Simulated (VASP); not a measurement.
A convergence study with VASP on Na (space group Im-3m): a few settings are varied, all else stays as given below, so the limit is that of these other settings.

```
CELL_PARAMETERS angstrom
     -2.14065     2.14065     2.14065
      2.14065    -2.14065     2.14065
      2.14065     2.14065    -2.14065
ATOMIC_POSITIONS crystal
  Na 0.00000 0.00000 0.00000
```

Calculation: PBE GGA, VASP's PBE PAW potentials (set 64) (plane waves; VASP 6.6.1). The last row used: 300 eV cut-off, 11×11×11 Γ-centred mesh, Fermi-Dirac smearing of 0.10 eV, potentials Na_pv.

```
setting      pressure (GPa)  irreducible k-points
-----------  --------------  --------------------
NBANDS = 4                ?                    56
NBANDS = 5            -0.49                    56
NBANDS = 6            -0.50                    56
NBANDS = 7            -0.49                    56
NBANDS = 8            -0.50                    56
NBANDS = 10           -0.50                    56
NBANDS = 14           -0.49                    56
NBANDS = 20           -0.50                    56
NBANDS = 36           -0.50                    56
```

Task: Fill in the missing entries.

Result: 
- NBANDS = 4, pressure (GPa): -0.44

VASP warned of too few bands at NBANDS = 4.

Left out are rungs that failed or repeat a setting and relaxations that didn't move; long series are thinned to 24 rows.

The structure is a typed Na crystal (space group no. 229). The cell was not relaxed at this level.
